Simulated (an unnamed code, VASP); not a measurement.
One calculation of V2I, two programs

```
CELL_PARAMETERS angstrom
4.20445 0.00000 0.00000
-2.10223 3.64116 0.00000
0.00000 0.00000 3.41972
ATOMIC_POSITIONS crystal
V 0.33333 0.66667 0.50000
V 0.66667 0.33333 0.50000
I 0.00000 0.00000 0.00000
```

Alike in both runs: functional r2SCAN; k mesh 6 × 6 × 6; occupations gaussian, width 0.1 eV; no spin polarisation.

The unnamed code relaxed the structure, and its values are those at the end. VASP's run is a single point on that final structure, the one shown.

```csv
,VASP,unnamed code
version,VASP 6.6.1,unnamed code
potentials or method,"VASP PAW PBE potentials, release 64 (V_sv, I)","scalar-relativistic, plane waves, PAW"
plane-wave cutoff (eV),520,500
valence electrons in the cell,33,43
```

The unnamed code gave:

| Item | Value |
| --- | --- |
| gap on the k mesh at the Fermi level (eV) | none |
| pressure (GPa) | -0.1 |

Problem. Which values does VASP return?

Solution. gap on the k mesh at the Fermi level (eV): none; pressure (GPa): 0.3.

A gap of «none» marks a metal or a gap that the smearing closes. The two sets of potentials don't hold the same shells in valence.

Caveats: the PAW data sets were made with another functional, which shifts forces and pressure a little (VASP); an odd number of electrons without spin polarisation forces a metal; a magnetic or distorted state may lie lower; the run has no spin polarisation; semilocal functionals often make such compounds metallic where correlation or magnetic order opens a gap, which also shifts bond lengths. Spin-orbit coupling is left out, which matters for the levels of I.

Time and hardware:

|  | unnamed code | VASP |
| --- | --- | --- |
| wall time | 9.3 s | not given |
| run on | 1 thread | 1 core |
| processor | Intel Xeon 6975P-C (Granite Rapids) | Intel Xeon 6975P-C (Granite Rapids) |
| launch command | `dft run input.yaml --threads 1 --pin off --max-ram 2560MiB --backend cpu --events-out ev --progress --plain --runs-dir out` | `mpirun -np 1 vasp_std > vasp.out` |

Each time is that of a single run on a shared host, so it is rough. The unnamed code's time covers its whole relaxation, of 3 steps. The unnamed code was a development build.
